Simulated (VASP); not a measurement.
# SrZn2Ge2 with r2SCAN + rVV10: from relaxation to properties, part 2 of 8

Aim: relax SrZn2Ge2, then compute properties on the relaxed cell. The start is a computed cell from the Materials Project.

VASP 6.6.1; r2SCAN with rVV10; plane waves and PAW (Sr_sv, Zn, Ge_d).

Still holding for the runs below: The k-mesh is coarse for a metal.

So far: The structure; Relaxing cell and atoms (r2SCAN + rVV10).

### Step 2. Relaxing cell and atoms (r2SCAN + rVV10) (continued)

Step by step:

| step | energy less that of the first step (eV) | largest force (eV/Å) | pressure (GPa) | volume (Å³) |
| --- | --- | --- | --- | --- |
| 1 | 0.0000 | 0.0696 | -1.26 | 101.41 |
| 2 | -0.0110 | 0.0037 | 0.28 | 99.09 |
| 3 | -0.0111 | 0.0114 | 0.10 | 99.31 |
| 4 | -0.0111 | 0.0128 | 0.06 | 99.36 |
| 5 | -0.0112 | 0.0108 | -0.02 | 99.45 |
| 6 | -0.0112 | 0.0134 | -0.06 | 99.46 |
| 7 | -0.0113 | 0.0095 | 0.05 | 99.38 |

| conventional cell, symmetrised | before | after | change |
| --- | --- | --- | --- |
| a (Å) | 4.390 | 4.374 | -0.4 % |
| b (Å) | 4.390 | 4.374 | -0.4 % |
| c (Å) | 10.525 | 10.389 | -1.3 % |
| volume (Å³/atom) | 20.28 | 19.88 | -2.0 % |

The relaxed structure:

```xyz
5
Lattice="-4.3739 0.0000 0.0000 0.0000 4.3739 0.0000 2.1870 -2.1870 -5.1946" Properties=species:S:1:pos:R:3 pbc="T T T"
Sr    0.0000    0.0000    0.0000
Zn    0.0000    2.1870   -2.5973
Zn   -2.1870    0.0000   -2.5973
Ge    0.0000    0.0000   -3.9468
Ge   -2.1870    2.1870   -1.2479
```

Numbers from this step:

```
electrons                       : 62
bands                           : 38
irreducible k-points            : 18
symmetry operations             : 16
free energy (TOTEN)             : -61.0557 eV
energy at zero smearing         : -61.0549 eV
Fermi energy                    : 4.870 eV
pressure                        : 0.05209 GPa
metallic                        : yes
SCF cycles over all ionic steps : 55
```

It ends with a largest force of 0.009 eV/Å and a pressure of 0.05 GPa.

### Step 3. Second relaxation

The basis stayed that of the start cell while the cell moved. A rerun from the cell reached resets it; the error of the finite cutoff stays.

The input, INCAR:

```
SYSTEM = SrZn2Ge2
PREC = Accurate
ENCUT = 410
EDIFF = 1E-06
NELM = 100
ISMEAR = 1
SIGMA = 0.2
LREAL = .FALSE.
ALGO = Normal
METAGGA = R2SCAN
LUSE_VDW = .TRUE.
IVDW_NL = 2
BPARAM = 11.95
CPARAM = 0.0093
LASPH = .TRUE.
NBANDS = 38
LORBIT = 11
LWAVE = .FALSE.
LCHARG = .FALSE.
KPAR = 4
IBRION = 2
NSW = 60
ISIF = 3
EDIFFG = -0.01
```

The input, POSCAR:

```
SrZn2Ge2
1.0
   -4.3739000994      0.0000000000      0.0000000000
    0.0000000000      4.3739000994      0.0000000000
    2.1869500497     -2.1869500497     -5.1946402466
Sr Zn Ge
1 2 2
Direct
    0.0000000000      0.0000000000      0.0000000000
    0.2500000000      0.7500000000      0.5000000000
    0.7500000000      0.2500000000      0.5000000000
    0.3798874550      0.3798874550      0.7597749100
    0.6201125450      0.6201125450      0.2402250900
```

The input, KPOINTS:

```
Automatic mesh
0
Gamma
5 5 5
0 0 0
```

Potentials, in the order of the species: Sr_sv, Zn and Ge_d (PBE family, release 64).

Launch:

```sh
$ mpirun -np 4 vasp_std
```

The program printed:

```text
[banner, memory and clock lines left out]
running    4 mpi-ranks, on    1 nodes
 distrk:  each k-point on    1 cores,    4 groups
 distr:  one band on    1 cores,    1 groups

 POSCAR found type information on POSCAR SrZnGe
 POSCAR found :  3 types and       5 ions
 [... a notice as in an earlier step ...]

 [... a notice as in an earlier step ...]

 LDA part: xc-table for (None), standard interpolation
 POSCAR, INCAR and KPOINTS ok, starting setup
 FFT: planning ... GRIDC
 FFT: planning ... GRID_SOFT
 FFT: planning ... GRID
 WAVECAR not read
 entering main loop
       N       E                     dE             d eps       ncg     rms          rms(c)
Total rVV10 correction in eV:      1.6949202    63.9978350
Total rVV10 correction in eV:      1.6949202    63.9978350
Total rVV10 correction in eV:      1.6949202    63.9978350
Total rVV10 correction in eV:      1.6949202    63.9978350
DAV:   1     0.493801099293E+03    0.49380E+03   -0.26817E+04  1558   0.322E+03
DAV:   2     0.197776932348E+02   -0.47402E+03   -0.45746E+03  1368   0.759E+02
DAV:   3    -0.656693297392E+02   -0.85447E+02   -0.83976E+02  1482   0.202E+02
DAV:   4    -0.702997308350E+02   -0.46304E+01   -0.46006E+01  1864   0.514E+01
DAV:   5    -0.704754815574E+02   -0.17575E+00   -0.17557E+00  2044   0.883E+00    0.165E+01
Total rVV10 correction in eV:      1.6833528    63.9978347
Total rVV10 correction in eV:      1.6833528    63.9978347
Total rVV10 correction in eV:      1.6833528    63.9978347
Total rVV10 correction in eV:      1.6833528    63.9978347
DAV:   6    -0.610958111746E+02    0.93797E+01   -0.80078E+00  1962   0.368E+01    0.929E+00
Total rVV10 correction in eV:      1.6914802    63.9978347
Total rVV10 correction in eV:      1.6914802    63.9978347
Total rVV10 correction in eV:      1.6914802    63.9978347
Total rVV10 correction in eV:      1.6914802    63.9978347
DAV:   7    -0.610284053448E+02    0.67406E-01   -0.14957E+00  1646   0.129E+01    0.456E+00
Total rVV10 correction in eV:      1.6955000    63.9978347
Total rVV10 correction in eV:      1.6955000    63.9978347
Total rVV10 correction in eV:      1.6955000    63.9978347
Total rVV10 correction in eV:      1.6955000    63.9978347
DAV:   8    -0.610505070801E+02   -0.22102E-01   -0.16350E-01  1690   0.258E+00    0.106E+00
Total rVV10 correction in eV:      1.6955231    63.9978347
Total rVV10 correction in eV:      1.6955231    63.9978347
Total rVV10 correction in eV:      1.6955231    63.9978347
Total rVV10 correction in eV:      1.6955231    63.9978347
DAV:   9    -0.610495626636E+02    0.94442E-03   -0.22182E-02  1772   0.175E+00    0.472E-01
Total rVV10 correction in eV:      1.6956360    63.9978347
Total rVV10 correction in eV:      1.6956360    63.9978347
Total rVV10 correction in eV:      1.6956360    63.9978347
Total rVV10 correction in eV:      1.6956360    63.9978347
DAV:  10    -0.610502477598E+02   -0.68510E-03   -0.59819E-03  1928   0.615E-01    0.135E-01
Total rVV10 correction in eV:      1.6956413    63.9978347
Total rVV10 correction in eV:      1.6956413    63.9978347
Total rVV10 correction in eV:      1.6956413    63.9978347
Total rVV10 correction in eV:      1.6956413    63.9978347
DAV:  11    -0.610501416387E+02    0.10612E-03   -0.42302E-04  1754   0.180E-01    0.350E-02
Total rVV10 correction in eV:      1.6958048    63.9978347
Total rVV10 correction in eV:      1.6958048    63.9978347
Total rVV10 correction in eV:      1.6958048    63.9978347
Total rVV10 correction in eV:      1.6958048    63.9978347
DAV:  12    -0.610501652988E+02   -0.23660E-04   -0.58526E-05  1774   0.620E-02    0.179E-02
Total rVV10 correction in eV:      1.6958290    63.9978347
Total rVV10 correction in eV:      1.6958290    63.9978347
Total rVV10 correction in eV:      1.6958290    63.9978347
Total rVV10 correction in eV:      1.6958290    63.9978347
DAV:  13    -0.610501664171E+02   -0.11183E-05   -0.60036E-06  1354   0.176E-02    0.456E-03
Total rVV10 correction in eV:      1.6958492    63.9978347
Total rVV10 correction in eV:      1.6958492    63.9978347
Total rVV10 correction in eV:      1.6958492    63.9978347
Total rVV10 correction in eV:      1.6958492    63.9978347
DAV:  14    -0.610501660450E+02    0.37211E-06   -0.11484E-06   972   0.125E-02
Total rVV10 correction in eV:      1.6958448    63.9978347
Total rVV10 correction in eV:      1.6958448    63.9978347
Total rVV10 correction in eV:      1.6958448    63.9978347
Total rVV10 correction in eV:      1.6958448    63.9978347
Total rVV10 correction in eV:      1.6958487    63.9978347
Total rVV10 correction in eV:      1.6958487    63.9978347
Total rVV10 correction in eV:      1.6958487    63.9978347
Total rVV10 correction in eV:      1.6958487    63.9978347
   1 F= -.61050166E+02 E0= -.61049374E+02  d E =-.610502E+02
 curvature:   0.00 expect dE= 0.000E+00 dE for cont linesearch  0.000E+00
 trial: gam= 0.00000 g(F)=  0.708E-05 g(S)=  0.231E-05 ort = 0.000E+00 (trialstep = 0.100E+01)
 search vector abs. value=  0.939E-05
 reached required accuracy - stopping structural energy minimisation
```

Run time: 67 s. Hardware: 4 MPI ranks of AMD EPYC 9R45, shared host; peak memory 1.4 GiB; 4.3 min of CPU time.

From OUTCAR (step 3):

```text
  LATTYP: Found a body centered tetragonal cell.
 ALAT       =     4.3739000994
 C/A-ratio  =     2.3752898459

The static configuration has the point symmetry D_4h.

 Found     18 irreducible k-points:

   ENCUT  =  410.0 eV  30.13 Ry    5.49 a.u.   7.22  7.22  9.98*2*pi/ulx,y,z

   NELECT =      62.0000    total number of electrons

 E-fermi :   4.8696

 k-point     1 :       0.0000    0.0000    0.0000
  band No.  band energies     occupation
    ...
     29       2.1077      2.00000
     30       4.1395      2.00000
     31       4.1395      2.00000
     32       4.3405      2.00118
     33       4.8007      1.54629
     34       6.3433     -0.00000
     35       7.4257     -0.00000
     36       8.6287     -0.00000
     37       9.7298      0.00000
     38      10.6205      0.00000

 k-point     2 :       0.2000    0.0000    0.0000
  band No.  band energies     occupation
    ...
     27      -0.4462      2.00000
     28       0.8634      2.00000
     29       2.4003      2.00000
     30       2.8090      2.00000
     31       3.8784      2.00000
     32       5.1557     -0.06121
     33       6.1813     -0.00000
     34       7.1206     -0.00000
     35       8.7796     -0.00000
     36       9.0852      0.00000
    ...

  Total        0.0023651      0.0023651      0.0150943      0.0000000      0.0000000      0.0000000
  in kB        0.0381294      0.0381294      0.2433489      0.0000000      0.0000000      0.0000000
  external PRESSURE =       0.1065359 kB  Pullay stress =       0.0000000 kB

  energy-cutoff  :      410.00
  volume of cell :       99.38
      direct lattice vectors                 reciprocal lattice vectors
    -4.373900099  0.000000000  0.000000000    -0.228628907  0.000000000 -0.096253056
     0.000000000  4.373900099  0.000000000     0.000000000  0.228628907 -0.096253056
     2.186950050 -2.186950050 -5.194640247     0.000000000  0.000000000 -0.192506113

 POSITION                                       TOTAL-FORCE (eV/Angst)
 -----------------------------------------------------------------------------------
      0.00000      0.00000      0.00000         0.000000      0.000000      0.000000
      0.00000      2.18695     -2.59732         0.000000      0.000000     -0.000000
     -2.18695      0.00000     -2.59732        -0.000000     -0.000000      0.000000
     -0.00000      0.00000     -3.94676         0.000000     -0.000000      0.008566
     -2.18695      2.18695     -1.24788        -0.000000      0.000000     -0.008566
 -----------------------------------------------------------------------------------
    total drift:                               -0.000000      0.000000     -0.000000

  FREE ENERGIE OF THE ION-ELECTRON SYSTEM (eV)
  ---------------------------------------------------
  free  energy   TOTEN  =       -61.0501660450 eV

  energy  without entropy=      -61.0477895757  energy(sigma->0) =      -61.04937389

 total charge
# of ion       s       p       d       tot
------------------------------------------
    1        2.006   5.855   0.237   8.097
    2        0.595   0.481   9.738  10.814
    3        0.595   0.481   9.738  10.814
    4        1.100   1.316  10.005  12.421
    5        1.100   1.316  10.005  12.421
--------------------------------------------------
tot          5.396   9.449  39.722  54.567

[... 5 parts as in an earlier step ...]

[... 6 further parts left out ...]
```

CONTCAR:

```
SrZn2Ge2
   1.00000000000000
    -4.3739000994000001    0.0000000000000000    0.0000000000000000
     0.0000000000000000    4.3739000994000001    0.0000000000000000
     2.1869500497000001   -2.1869500497000001   -5.1946402465999997
  Sr              Zn              Ge
     1     2     2
Direct
     0.0000000000000000    0.0000000000000000    0.0000000000000000
     0.2500000000000000    0.7500000000000000    0.5000000000000000
     0.7500000000000000    0.2500000000000000    0.5000000000000000
     0.3798874550000022    0.3798874550000022    0.7597749099999973
     0.6201125449999978    0.6201125449999978    0.2402250900000027
```

Little changed from the start: no atom moved by 0.005 Å and no cell edge by 0.1 %.

Numbers from this step:

* free energy (TOTEN): -61.0502 eV
* energy at zero smearing: -61.0494 eV
* pressure: 0.01065 GPa
* SCF cycles over all ionic steps: 14

It ends with a largest force of 0.009 eV/Å and a pressure of 0.01 GPa. The volume moved by under 0.01 %: the run met its threshold at the first step.

(Part 2 of 8 ends here.)

[Lines on the potential files, build, host, timing and source positions are cut from VASP's logs without a mark.]

[Logs are printed without paths, hosts, clocks, repeated set-up lines and the standing remarks that a program may print on its own settings, such as how far it seeks lower states.]

[Hosts, paths, dates, database ids (printed as entryN), source tags and the programs' standing remarks are cut or masked in the printed files.]

[A measured line is paired with the nearest computed mode of its activity, which favours agreement.]

[In band tables of VASP the shares of atoms and orbitals are scaled to a sum of 1 inside the atoms' spheres.]
